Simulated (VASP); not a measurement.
```xyz
2
Lattice="0.0000 3.3094 3.3094 3.3094 0.0000 3.3094 3.3094 3.3094 0.0000" Properties=species:S:1:pos:R:3 pbc="T T T"
Sn     0.0000     0.0000     0.0000
Sn     1.6547     1.6547     1.6547
```

The base run (VASP): PBE GGA, plane waves, VASP's PBE PAW potentials (set 64). Run with 400 eV cut-off, 6×6×6 Γ-centred mesh, Gaussian smearing of 0.050 eV, potentials Sn_d.

One setting is varied; ΔE counts from the base run. The base run took about 9 core-seconds. Times come from single runs on busy shared machines, so they are rough: good to a factor of about 2.

Pressures at a finite cut-off, here 400 eV, hold a Pulay part, which wasn't tested here.

| setting | cost over the base run | electronic steps | ΔE (meV/atom) | pressure (GPa) |
|---|---|---|---|---|
| PREC = Normal | about 1/2 | 12 | 0.0 | 0.60 |
| PREC = Low | about 1/2 | 12 | -0.3 | 0.56 |
| LASPH = .FALSE. | within a factor of 2 | 12 | 0.2 | 0.59 |
| PREC = Single | within a factor of 2 | 12 | -0.6 | 0.58 |
| base run | reference | 12 | 0.0 | 0.59 |
| LREAL = Auto | within a factor of 2 | 12 | -0.2 | 0.59 |
| ADDGRID = .TRUE. | within a factor of 2 | 12 | 0.0 | 0.59 |

Left out are runs that failed, have no time on record or changed the cell.

The compound is Sn in the diamond structure, grey tin, stable below 13 °C. The cell was not relaxed at this level.
